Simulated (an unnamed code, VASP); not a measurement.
**Cross-check of H4C3 (C wire along [100], 9 atoms a period, H-terminated) between VASP and the unnamed code**

Wanted: the spread between two codes on one cell, functional and k mesh. The cell is taken from a series of runs on this material, whose earlier steps may have relaxed, scaled, displaced or heated it; both programs get it as it stands.

Method: plane waves, with VASP 6.6.1 beside it; PBE and r2SCAN, in the unnamed code.

## Step 1: The structure

The cell holds 21 atoms: 9 C and 12 H. Cell: a = 11.663 Å, b = 11.663 Å, c = 3.740 Å, α = 90.0°, β = 90.0°, γ = 90.0°. Vacuum lies along a and b. The structure's axis is c.

## Step 2: VASP: single point, PBE

With cell and atoms fixed, the geometry can't cause a difference; cores, projectors, grids and the points listed under the comparison can.

Lines of VASP's logs that name or quote its potential files are left out.

Input file INCAR:

```
SYSTEM = H4C3
PREC = Accurate
ENCUT = 520
EDIFF = 1E-06
NELM = 120
ISMEAR = -1
SIGMA = 0.05
LREAL = .FALSE.
ALGO = Normal
GGA = PE
NBANDS = 45
LORBIT = 11
LWAVE = .FALSE.
LCHARG = .FALSE.
ISIF = 2
LASPH = .TRUE.
GGA_COMPAT = .FALSE.
EFERMI = MIDGAP
KPAR = 4
```

Input file POSCAR:

```
H4C3
1.0
   11.6630000000      0.0000000000      0.0000000000
    0.0000000000     11.6630000000      0.0000000000
    0.0000000000      0.0000000000      3.7403267943
C H
9 12
Direct
    0.4248441600      0.4248441600      0.9939264020
    0.5751785270      0.5751785270      0.9939264020
    0.5000113435      0.5000113435      0.2500000000
    0.4248441600      0.5751785270      0.5060735980
    0.5751785270      0.4248441600      0.5060735980
    0.3495301610      0.5000113435      0.7500000000
    0.5000113435      0.3495301610      0.7500000000
    0.5000113435      0.6504925260      0.7500000000
    0.6504925260      0.5000113435      0.7500000000
    0.3685653200      0.3685653200      0.1508334320
    0.6314573670      0.6314573670      0.1508334320
    0.3685653200      0.6314573670      0.3491665680
    0.6314573670      0.3685653200      0.3491665680
    0.2925337030      0.4446777360      0.5913842970
    0.4446777360      0.2925337030      0.5913842970
    0.5553449510      0.7074889840      0.5913842970
    0.7074889840      0.5553449510      0.5913842970
    0.2925337030      0.5553449510      0.9086157030
    0.4446777360      0.7074889840      0.9086157030
    0.5553449510      0.2925337030      0.9086157030
    0.7074889840      0.4446777360      0.9086157030
```

Input file KPOINTS:

```
Automatic mesh
0
Gamma
1 1 22
0 0 0
```

PAW data sets: C and H (PBE family, release 64).

On the command line:

```bash
mpirun -np 4 vasp_std
```

Numbers of over 12 decimals in the logs are rounded to 6 here.

Output:

```text
[banner, memory and clock lines left out]
running    4 mpi-ranks, on    1 nodes
 distrk:  each k-point on    1 cores,    4 groups
 distr:  one band on    1 cores,    1 groups

 POSCAR found type information on POSCAR C H
 POSCAR found :  2 types and      21 ions
|                                                                             |
|               ----> ADVICE to this user running VASP <----                  |
|                                                                             |
|     You have a (more or less) 'large supercell' and for larger cells it     |
|     might be more efficient to use real-space projection operators.         |
|     Therefore, try LREAL= Auto in the INCAR file.                           |
|     Mind: For very accurate calculation, you might also keep the            |
|     reciprocal projection scheme (i.e. LREAL=.FALSE.).                      |
|                                                                             |

 LDA part: xc-table for (Slater+PW92), standard interpolation
 POSCAR, INCAR and KPOINTS ok, starting setup
 FFT: planning ... GRIDC
 FFT: planning ... GRID_SOFT
 FFT: planning ... GRID
 WAVECAR not read
 entering main loop
       N       E                     dE             d eps       ncg     rms          rms(c)
DAV:   1     0.324257897677E+03    0.32426E+03   -0.16894E+04  1080   0.798E+02
DAV:   2    -0.778523410511E+02   -0.40211E+03   -0.37401E+03  1596   0.193E+02
DAV:   3    -0.134963165598E+03   -0.57111E+02   -0.56666E+02  1480   0.761E+01
DAV:   4    -0.136715482389E+03   -0.17523E+01   -0.17468E+01  1496   0.166E+01
DAV:   5    -0.136768696476E+03   -0.53214E-01   -0.53163E-01  1616   0.268E+00    0.170E+01
DAV:   6    -0.128479586889E+03    0.82891E+01   -0.87902E+00  1355   0.106E+01    0.920E+00
DAV:   7    -0.126215095097E+03    0.22645E+01   -0.51870E+00  1408   0.786E+00    0.384E+00
DAV:   8    -0.125874151184E+03    0.34094E+00   -0.58576E-01  1456   0.295E+00    0.683E-01
DAV:   9    -0.125824977859E+03    0.49173E-01   -0.12252E-01  1358   0.133E+00    0.456E-01
DAV:  10    -0.125789435459E+03    0.35542E-01   -0.37830E-02  1348   0.704E-01    0.295E-01
DAV:  11    -0.125783762409E+03    0.56731E-02   -0.41774E-03  1398   0.308E-01    0.242E-01
DAV:  12    -0.125780983271E+03    0.27791E-02   -0.21506E-02  1207   0.534E-01    0.121E-01
DAV:  13    -0.125785458749E+03   -0.44755E-02   -0.28982E-03  1259   0.245E-01    0.692E-02
DAV:  14    -0.125791319898E+03   -0.58611E-02   -0.18549E-03  1256   0.140E-01    0.377E-02
DAV:  15    -0.125794723046E+03   -0.34031E-02   -0.26056E-04  1262   0.660E-02    0.251E-02
DAV:  16    -0.125796452033E+03   -0.17290E-02   -0.14014E-04  1260   0.393E-02    0.109E-02
DAV:  17    -0.125797299925E+03   -0.84789E-03   -0.77192E-05  1285   0.277E-02    0.915E-03
DAV:  18    -0.125797505767E+03   -0.20584E-03   -0.24352E-05  1238   0.143E-02    0.402E-03
DAV:  19    -0.125797562210E+03   -0.56444E-04   -0.76656E-06  1230   0.758E-03    0.145E-03
DAV:  20    -0.125797566765E+03   -0.45546E-05   -0.50176E-07  1056   0.267E-03    0.422E-04
DAV:  21    -0.125797567488E+03   -0.72343E-06   -0.22224E-07   946   0.150E-03
   1 F= -.12579757E+03 E0= -.12579757E+03  d E =-.100146E-18
```

From OUTCAR (step 2):

```text
ion  position               nearest neighbor table
   1  0.425  0.425  0.994-  10 1.10   7 1.54   6 1.54   3 1.57
   2  0.575  0.575  0.994-  11 1.10   9 1.54   8 1.54   3 1.57
   3  0.500  0.500  0.250-   1 1.57   2 1.57   4 1.57   5 1.57
   4  0.425  0.575  0.506-  12 1.10   8 1.54   6 1.54   3 1.57
   5  0.575  0.425  0.506-  13 1.10   9 1.54   7 1.54   3 1.57
   6  0.350  0.500  0.750-  14 1.10  18 1.10   1 1.54   4 1.54
   7  0.500  0.350  0.750-  15 1.10  20 1.10   1 1.54   5 1.54
   8  0.500  0.650  0.750-  19 1.10  16 1.10   2 1.54   4 1.54
   9  0.650  0.500  0.750-  21 1.10  17 1.10   2 1.54   5 1.54
  10  0.369  0.369  0.151-   1 1.10
  11  0.631  0.631  0.151-   2 1.10
  12  0.369  0.631  0.349-   4 1.10
  13  0.631  0.369  0.349-   5 1.10
  14  0.293  0.445  0.591-   6 1.10
  15  0.445  0.293  0.591-   7 1.10
  16  0.555  0.707  0.591-   8 1.10
  17  0.707  0.555  0.591-   9 1.10
  18  0.293  0.555  0.909-   6 1.10
  19  0.445  0.707  0.909-   8 1.10
  20  0.555  0.293  0.909-   7 1.10
  21  0.707  0.445  0.909-   9 1.10

  LATTYP: Found a simple tetragonal cell.
 ALAT       =    11.6630000000
 C/A-ratio  =     0.3207002310

 Subroutine GETGRP returns: Found  8 space group operations
 (whereof  2 operations were pure point group operations)

The static configuration has the point symmetry C_1h.
 The point group associated with its full space group is D_2d.

 Found     12 irreducible k-points:

   k-points           NKPTS =     12   k-points in BZ     NKDIM =     12   number of bands    NBANDS=     45

   dimension x,y,z NGX =    90 NGY =   90 NGZ =   28
   dimension x,y,z NGXF=   180 NGYF=  180 NGZF=   56

   ENCUT  =  520.0 eV  38.22 Ry    6.18 a.u.  21.69 21.69  6.95*2*pi/ulx,y,z

   NELECT =      48.0000    total number of electrons

 k-points in reciprocal lattice and weights: Automatic mesh
   0.00000000  0.00000000  0.00000000       0.045
   0.00000000  0.00000000  0.04545455       0.091
   0.00000000  0.00000000  0.09090909       0.091
   0.00000000  0.00000000  0.13636364       0.091
   0.00000000  0.00000000  0.18181818       0.091
   0.00000000  0.00000000  0.22727273       0.091
   0.00000000  0.00000000  0.27272727       0.091
   0.00000000  0.00000000  0.31818182       0.091
   0.00000000  0.00000000  0.36363636       0.091
   0.00000000  0.00000000  0.40909091       0.091
   0.00000000  0.00000000  0.45454545       0.091
   0.00000000  0.00000000  0.50000000       0.045

 average (electrostatic) potential at core
       1 -56.5984       2 -56.5984       3 -56.7522       4 -56.5984       5 -56.5984
       6 -56.4685       7 -56.4685       8 -56.4685       9 -56.4685      10 -39.7382
      11 -39.7382      12 -39.7382      13 -39.7382      14 -39.7640      15 -39.7640
      16 -39.7640      17 -39.7640      18 -39.7640      19 -39.7640      20 -39.7640
      21 -39.7640

 E-fermi :  -1.7421

 k-point     1 :       0.0000    0.0000    0.0000
  band No.  band energies     occupation
    ...
     20      -6.1178      2.00000
     21      -6.0460      2.00000
     22      -4.9625      2.00000
     23      -3.8941      2.00000
     24      -3.8941      2.00000
     25       0.4100      0.00000
     26       1.4417      0.00000
     27       1.4729      0.00000
     28       1.4729      0.00000
     29       1.6507      0.00000
    ...

 k-point     2 :       0.0000    0.0000    0.0455
  band No.  band energies     occupation
    ...
     20      -6.1122      2.00000
     21      -6.0424      2.00000
     22      -4.9464      2.00000
     23      -3.9238      2.00000
     24      -3.9238      2.00000
     25       0.4355      0.00000
     26       1.4650      0.00000
     27       1.4918      0.00000
     28       1.4918      0.00000
     29       1.6682      0.00000
    ...

 k-point     3 :       0.0000    0.0000    0.0909
  band No.  band energies     occupation
    ...
     20      -6.0965      2.00000
     21      -6.0313      2.00000
     22      -4.9022      2.00000
     23      -4.0107      2.00000
     24      -4.0107      2.00000
     25       0.5105      0.00000
     26       1.5340      0.00000
     27       1.5480      0.00000
     28       1.5480      0.00000
     29       1.7209      0.00000
    ...

  Total        0.0766816      0.0766816      0.1466908     -0.0000000     -0.0000000      0.0000000
  in kB        0.2414747      0.2414747      0.4619376     -0.0000000     -0.0000000      0.0000000
  external PRESSURE =       0.3149624 kB  Pullay stress =       0.0000000 kB

  energy-cutoff  :      520.00
  volume of cell :      508.78
      direct lattice vectors                 reciprocal lattice vectors
    11.663000000  0.000000000  0.000000000     0.085741233  0.000000000  0.000000000
     0.000000000 11.663000000  0.000000000     0.000000000  0.085741233  0.000000000
     0.000000000  0.000000000  3.740326794     0.000000000  0.000000000  0.267356318

 POSITION                                       TOTAL-FORCE (eV/Angst)
 -----------------------------------------------------------------------------------
      4.95496      4.95496      3.71761         0.000817      0.000817      0.006353
      6.70831      6.70831      3.71761        -0.000817     -0.000817      0.006353
      5.83163      5.83163      0.93508         0.000000      0.000000     -0.000000
      4.95496      6.70831      1.89288         0.000817     -0.000817     -0.006353
      6.70831      4.95496      1.89288        -0.000817      0.000817     -0.006353
      4.07657      5.83163      2.80525        -0.008105     -0.000000     -0.000000
      5.83163      4.07657      2.80525         0.000000     -0.008105     -0.000000
      5.83163      7.58669      2.80525         0.000000      0.008105     -0.000000
      7.58669      5.83163      2.80525         0.008105     -0.000000     -0.000000
      4.29858      4.29858      0.56417        -0.017893     -0.017893      0.015847
      7.36469      7.36469      0.56417         0.017893      0.017893      0.015847
      4.29858      7.36469      1.30600        -0.017893      0.017893     -0.015847
      7.36469      4.29858      1.30600         0.017893     -0.017893     -0.015847
      3.41182      5.18628      2.21197        -0.015141     -0.017549     -0.014682
      5.18628      3.41182      2.21197        -0.017549     -0.015141     -0.014682
      6.47699      8.25144      2.21197         0.017549      0.015141     -0.014682
      8.25144      6.47699      2.21197         0.015141      0.017549     -0.014682
      3.41182      6.47699      3.39852        -0.015141      0.017549      0.014682
      5.18628      8.25144      3.39852        -0.017549      0.015141      0.014682
      6.47699      3.41182      3.39852         0.017549     -0.015141      0.014682
      8.25144      5.18628      3.39852         0.015141     -0.017549      0.014682
 -----------------------------------------------------------------------------------
    total drift:                                0.000000      0.000000     -0.000000

  FREE ENERGIE OF THE ION-ELECTRON SYSTEM (eV)
  ---------------------------------------------------
  free  energy   TOTEN  =      -125.7975674884 eV

  energy  without entropy=     -125.7975674884  energy(sigma->0) =     -125.79756749

 total charge
# of ion       s       p       d       tot
------------------------------------------
    1        0.828   1.741   0.000   2.570
    2        0.828   1.741   0.000   2.570
    3        0.819   1.692   0.000   2.511
    4        0.828   1.741   0.000   2.570
    5        0.828   1.741   0.000   2.570
    6        0.836   1.769   0.000   2.605
    7        0.836   1.769   0.000   2.605
    8        0.836   1.769   0.000   2.605
    9        0.836   1.769   0.000   2.605
   10        0.657   0.045   0.000   0.702
   11        0.657   0.045   0.000   0.702
   12        0.657   0.045   0.000   0.702
   13        0.657   0.045   0.000   0.702
   14        0.651   0.044   0.000   0.694
   15        0.651   0.044   0.000   0.694
   16        0.651   0.044   0.000   0.694
   17        0.651   0.044   0.000   0.694
   18        0.651   0.044   0.000   0.694
   19        0.651   0.044   0.000   0.694
   20        0.651   0.044   0.000   0.694
   21        0.651   0.044   0.000   0.694
--------------------------------------------------
tot         15.312  16.258   0.000  31.570

[... 3 further parts left out ...]
```

## Step 3: unnamed code: single point, PBE

The unnamed code runs on its PAW soft_1 files.

The same cell, functional, mesh and smearing now go to the unnamed code, which takes its cutoff from its data sets.

Input file input.yaml:

```yaml
crystal:
  lattice:
    - [11.663, 0.0, 0.0]
    - [0.0, 11.663, 0.0]
    - [0.0, 0.0, 3.7403267943]
  atoms:
    - { symbol: C, position: [0.42484416, 0.42484416, 0.993926402] }
    - { symbol: C, position: [0.575178527, 0.575178527, 0.993926402] }
    - { symbol: H, position: [0.36856532, 0.36856532, 0.150833432] }
    - { symbol: H, position: [0.631457367, 0.631457367, 0.150833432] }
    - { symbol: C, position: [0.500011344, 0.500011344, 0.25] }
    - { symbol: H, position: [0.36856532, 0.631457367, 0.349166568] }
    - { symbol: H, position: [0.631457367, 0.36856532, 0.349166568] }
    - { symbol: C, position: [0.42484416, 0.575178527, 0.506073598] }
    - { symbol: C, position: [0.575178527, 0.42484416, 0.506073598] }
    - { symbol: H, position: [0.292533703, 0.444677736, 0.591384297] }
    - { symbol: H, position: [0.444677736, 0.292533703, 0.591384297] }
    - { symbol: H, position: [0.555344951, 0.707488984, 0.591384297] }
    - { symbol: H, position: [0.707488984, 0.555344951, 0.591384297] }
    - { symbol: C, position: [0.349530161, 0.500011344, 0.75] }
    - { symbol: C, position: [0.500011344, 0.349530161, 0.75] }
    - { symbol: C, position: [0.500011344, 0.650492526, 0.75] }
    - { symbol: C, position: [0.650492526, 0.500011344, 0.75] }
    - { symbol: H, position: [0.292533703, 0.555344951, 0.908615703] }
    - { symbol: H, position: [0.444677736, 0.707488984, 0.908615703] }
    - { symbol: H, position: [0.555344951, 0.292533703, 0.908615703] }
    - { symbol: H, position: [0.707488984, 0.444677736, 0.908615703] }
kpoints:
  mp_grid: { grid: [1, 1, 22] }
  band_path: { path: ["Γ", Z], npoints: 90 }
scf:
  occupations: { method: fermi_dirac, width: 0.05 }
hamiltonian:
  xc: pbe
  pseudopotentials: { kind: paw, paw: { folder: soft_1 } }
output:
  dos: { e_range: [-5, 4] }
  write_potential: true
  write_density: true
  volumetric_format: npy
```

On the command line:

```bash
dft run input.yaml --threads 4 --pin off --max-ram 16384MiB --backend cpu --events-out ev --progress --plain --runs-dir out
```

Output:

```text
Engine: dft, x86_64-unknown-linux-gnu
Pseudopotentials: kind: paw
Pseudopotential: C, paw, valence charge 4, recommended cutoff 420 eV (normal), soft_1/C.paw
Pseudopotential: H, paw, valence charge 1, recommended cutoff 420 eV (normal), soft_1/H.paw
Functional definition: PBE
  parameter kappa = 0.804
  parameter beta = 0.066725
  exchange = pbe_x(kappa = kappa, mu = beta*pi^2/3)
  correlation = pbe_c(beta = beta)
Crystal: 21 atoms, lattice volume = 508.780 Å³
Basis set: ecut = 420 eV, 10021 PW (Γ)
Bands: 45, of which v1, the nominal top of the filled ones, is band 24 counted from 1 (23 counted from 0)
Symmetry: 8 space group operations
Space group: P-42m (ITA 111), of the structure as read, at distance tolerance 8.0e-5 Å
k-points: 12 of 22
Non-local potential: C, projectors of the file, l = 0: 2, l = 1: 2, l = 2: 1
Non-local potential: H, projectors of the file, l = 0: 2, l = 1: 1
PAW form: soft (Blöchl's): semilocal exchange-correlation on the pseudo side does not see the compensation charge
PAW one-centre angular grid: C, 110 points (default); XC on 64 Gauss nodes
PAW one-centre angular grid: H, 110 points (default); XC on 64 Gauss nodes
Initial density: superposition of atomic densities (neutral atoms: chi_scale 0, normalization atom)
Initial wavefunctions: pseudopotential atomic-orbital guess
Functional: x = pbe(κ = 0.804, μ = 0.219515), c = pbe(β = 0.066725)
SCF iter   1: F=—  HF=-2461.372441 eV  |F-HF|=—  |Δ(HF+E_count)|=         —  Δρ=6.96e-2  dr2=2.93e1  ethr=3.10e-3  ⟨swp⟩=8.5  Hψ=3186  notcnv=0  defer=27
preconditioner: auto → Resta (q_TF=auto, 1.841 Å⁻¹)  ε∞=1.5  [insulator: Δε(μ)=7.924 eV  Ē_g=16.916 eV  σ=0.050 eV  W_gap=1.00  n_scr=46 (ndim 8)  ℏωp=11.4 eV  f_vac=0.632  D(μ)=0.00/eV (n_scr^D=0)  ε∞_Penn≈1.5  vacuum switching on, ρ_ref=2.1e-2 e/Å³]
SCF iter   2: F=—  HF=-2452.017929 eV  |F-HF|=—  |Δ(HF+E_count)|=    9.35e0  Δρ=3.11e-2  dr2=3.08e0  ethr=3.10e-3  ⟨swp⟩=3.8  Hψ=1284  notcnv=0  defer=184
SCF iter   3: F=—  HF=-2451.181813 eV  |F-HF|=—  |Δ(HF+E_count)|=   8.36e-1  Δρ=1.00e-2  dr2=3.92e-1  ethr=3.10e-3  ⟨swp⟩=2.0  Hψ=668  notcnv=0  defer=184
SCF iter   4: F=—  HF=-2451.088296 eV  |F-HF|=—  |Δ(HF+E_count)|=   9.35e-2  Δρ=1.57e-3  dr2=1.14e-2  ethr=8.17e-4  ⟨swp⟩=3.8  Hψ=967  notcnv=0  defer=180
SCF iter   5: F=—  HF=-2451.088621 eV  |F-HF|=—  |Δ(HF+E_count)|=   3.25e-4  Δρ=5.33e-4  dr2=1.62e-3  ethr=2.37e-5  ⟨swp⟩=2.0  Hψ=626  notcnv=0  defer=180
SCF iter   6: F=—  HF=-2451.088551 eV  |F-HF|=—  |Δ(HF+E_count)|=   6.98e-5  Δρ=1.86e-4  dr2=7.28e-5  ethr=3.37e-6  ⟨swp⟩=2.1  Hψ=608  notcnv=0  defer=180
SCF iter   7: F=—  HF=-2451.088536 eV  |F-HF|=—  |Δ(HF+E_count)|=   1.58e-5  Δρ=2.60e-5  dr2=4.66e-6  ethr=1.52e-7  ⟨swp⟩=2.0  Hψ=804  notcnv=0  defer=180
SCF iter   8: F=—  HF=-2451.088536 eV  |F-HF|=—  |Δ(HF+E_count)|=   1.77e-7  Δρ=6.24e-6  dr2=1.76e-7  ethr=9.72e-9  ⟨swp⟩=2.2  Hψ=596  notcnv=0  defer=180
SCF iter   9: F=-2451.088536 eV  HF=-2451.088536 eV  |F-HF|=1.09e-8  |Δ(HF+E_count)|=   9.42e-8  Δρ=1.69e-6  dr2=1.52e-8  ethr=2.08e-10  ⟨swp⟩=22.0  Hψ=4459  notcnv=0
SCF 1 converged in 9 iterations: F = -2451.088536 eV  dr2 = 1.52e-8
  greatest PAW one-centre occupation: 0.652 electrons in one spin orbital (limit 2), on the C atom at site 16 (counted from 0), in its partial waves of l = 0
NSCF: frozen V_eff on 91 k-points
WARN: The output density's exchange-correlation potential varies sharply where the density is thin. Do not read a vacuum level from v_tot or v_xc, or from such a field of the output density. On a cell that repeats whose density bears no net charge and no dipole along the vacuum's axis use v_es (v_loc + v_h of the components); under efield.dipole_correction with no amplitude use v_es + v_field, which holds any externa [...]
SCF converged after 9 iterations
Free energy (F): -2451.088536 eV
Harris-Foulkes:  -2451.088536 eV  (|F-HF|=1.09e-8)
Internal energy: -2451.088536 eV  (E = F + TS)
E sigma→0 (E₀):  -2451.088536 eV
Fermi energy:    -1.309063 eV
--- Per-component energies (eV) ---
  E_band       = -457.546314
  E_kinetic    = 968.970033
  E_local      = -10546.719276  (includes V_loc(G=0)·N_el)
  E_nonlocal   = 214.436935
  E_hartree    = 4825.548819
  E_xc         = -534.811601
  E_vxc        = -665.510561  (∫ρ·V_xc dr)
  E_paw        = -908.048574  (= ΣΔE_a)
  E_vpaw       = -79.802674  (= ΣTr[D̂ρ^β])
  E_aug_tail   = -0.012825  (compensation charges beyond the density's cutoff)
  E_ewald      = 3529.547952
  E_smearing   = -0.000000  (= −TS)
  E_closure    = -0.000000  (closes the sum)
  Σ components = -2451.088536   (vs F -2451.088536, Δ=0.00e0)
--- Band table (eV; the first three rows and the last of 12) ---
  k-point 0: bands = [... 20 lower, -5.6298, -4.5447, -3.4759, -3.4759, 0.8269, 1.8575, 1.8909, 1.8909, ... 17 higher]
  k-point 1: bands = [... 20 lower, -5.6261, -4.5287, -3.5055, -3.5055, 0.8523, 1.8808, 1.9097, 1.9097, ... 17 higher]
  k-point 2: bands = [... 20 lower, -5.6151, -4.4843, -3.5923, -3.5923, 0.9273, 1.9498, 1.9660, 1.9660, ... 17 higher]
  k-point 11: bands = [... 20 lower, -5.2023, -5.0737, -5.0737, -4.5441, 3.1113, 3.4477, 3.7778, 3.8793, ... 17 higher]
```

It took 28 s on 4 threads of AMD EPYC 7R13 (Zen 3), shared host; peak memory 1.6 GiB.

## Step 4: Side by side

Known differences besides the potentials themselves: the cutoff is 420 eV in the unnamed code and 520 eV in VASP. Total energies have different zeros and are not compared.

Compared:

| quantity | unnamed code | VASP | difference |
| --- | --- | --- | --- |
| gap on the k mesh (eV) | 4.303 | 4.304 | -0.001 |

A gap on the mesh is an upper bound, since the band edges may lie between its points.

(Part 1 of 2 ends here.)

[Lines on the potential files, build, host, timing and source positions are cut from VASP's logs without a mark.]

[Logs are printed without paths, hosts, clocks, repeated set-up lines and the standing remarks that a program may print on its own settings, such as how far it seeks lower states.]

[Hosts, paths, dates, database ids (printed as entryN), source tags and the programs' standing remarks are cut or masked in the printed files.]

[VASP runs that did not converge can be left out without a line of their own.]
